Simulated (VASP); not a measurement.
Given:

```yaml
crystal:
  lattice:
    - [3.82421, 0.00000, 0.00000]
    - [-1.91210, 3.31186, 0.00000]
    - [0.00000, 0.00000, 6.71825]
  atoms:
    - { symbol: Ti, position: [0.99069, 0.98659, 0.00469] }
    - { symbol: Te, position: [0.65794, 0.34552, 0.74049] }
    - { symbol: Te, position: [0.35136, 0.66788, 0.25482] }
```

These are PBE GGA, VASP's PBE PAW potentials (set 64) (plane waves; VASP) values and carry that method's errors. Run with 300 eV cut-off, 7×7×4 Γ-centred mesh shifted by (0.5, 0.5, 0.5), Fermi-Dirac smearing of 0.14 eV, potentials Ti_sv Te.

At this cut-off the stress carries a Pulay error, which pulls relaxed volumes low.

Question: Which forces act on the atoms, in eV/Å?

Answer: 
```json
[
 {"atom": "Ti1", "Fx": "0.138", "Fy": "0.231", "Fz": "-0.435"},
 {"atom": "Te2", "Fx": "0.184", "Fy": "-0.157", "Fz": "0.342"},
 {"atom": "Te3", "Fx": "-0.322", "Fy": "-0.075", "Fz": "0.094"}
]
```

Question: Give the stress tensor in GPa (positive for a compressed cell).

Answer: 
```
-1.47   0.44  -1.48
 0.44  -1.49   0.24
-1.48   0.24  -0.61
```
The pressure is its mean diagonal, -1.19 GPa.

The structure comes from a computed database's TiTe2 entry; how it stands against other phases isn't given here. The cell was not relaxed at this level, atoms are displaced from their ideal sites.
